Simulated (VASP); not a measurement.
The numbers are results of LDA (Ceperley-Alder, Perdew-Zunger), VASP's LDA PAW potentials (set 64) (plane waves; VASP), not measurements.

VASP ran on this input.

INCAR:
```
! general
SYSTEM =SrTe
PREC   =Accurate
ENCUT  =500   ! plane-wave cut-off (eV)
LREAL  =.False.   ! projection in real space or not
LASPH  =.True.   ! aspherical one-centre terms

! electronic loop
EDIFF  =1E-6   ! SCF stop (eV)
NELM   =100   ! most electronic steps
ALGO   =Normal
LMAXMIX=4   ! l cut-off of mixed one-centre charges

! smearing
ISMEAR =0   ! Gaussian
SIGMA  =0.05   ! width (eV)

! ions
IBRION =2   ! conjugate gradients
NSW    =40   ! most ionic steps
ISIF   =3
EDIFFG =-0.02
PSTRESS=300   ! kbar

! output
LWAVE  =.False.
LCHARG =.False.
```

POSCAR:
```
SrTe
1
    0.0000000000     2.9752957197     2.9752957197
    2.9752957197     0.0000000000     2.9752957197
    2.9752957197     2.9752957197     0.0000000000
Sr Te
1 1
Direct
  0.0000000000   0.0000000000   0.0000000000
  0.5000000000   0.5000000000   0.5000000000
```

KPOINTS:
```
Automatic mesh
0
Gamma
8 8 8
0 0 0
```

POTCAR, in this order: Sr_sv Te (LDA.64 set). Program: vasp_std.

Energy and stress use the plane-wave basis of the starting cell. Unless said otherwise, spin-orbit coupling is left out, though it shifts the bands of the heavy elements here.

### Question
What does the run give for the energy per atom (σ→0), volume per atom, band gap (on the k-mesh)?

### Answer

```
Item                                                        Result
------------------------  ----------------------------------------
energy per atom (σ→0)                               -3.902 eV/atom
band gap (on the k-mesh)  none (metal, semimetal or under 0.01 eV)
volume per atom                                      24.32 Å³/atom
```

File OSZICAR:
```
...
DAV:   1    -0.780465510084E+01    0.40008E-01   -0.36753E-02   756   0.172E+00    0.465E-01
DAV:   2    -0.780368882119E+01    0.96628E-03   -0.34667E-03   848   0.557E-01    0.272E-01
DAV:   3    -0.780326697678E+01    0.42184E-03   -0.73860E-04  1192   0.207E-01    0.190E-01
DAV:   4    -0.780324132209E+01    0.25655E-04   -0.17778E-04  1124   0.816E-02    0.744E-02
DAV:   5    -0.780325076762E+01   -0.94455E-05   -0.52704E-05  1192   0.427E-02    0.109E-02
DAV:   6    -0.780325222267E+01   -0.14550E-05   -0.27572E-06   832   0.135E-02    0.550E-03
DAV:   7    -0.780325221618E+01    0.64902E-08   -0.24181E-07   400   0.387E-03
   4 F= 0.13059428E+01 E0= 0.13060292E+01  d E =-.133719E+00
```

The compound is SrTe in the rock salt structure. This run relaxes it under an external pressure of 30 GPa. Symmetry was kept, so distortions that lower it aren't found. Real SrTe changes to the CsCl structure well below this pressure, so the results are for a metastable phase. F and E0 in the last line of OSZICAR include the pressure–volume term; the energy per atom in the answer doesn't.
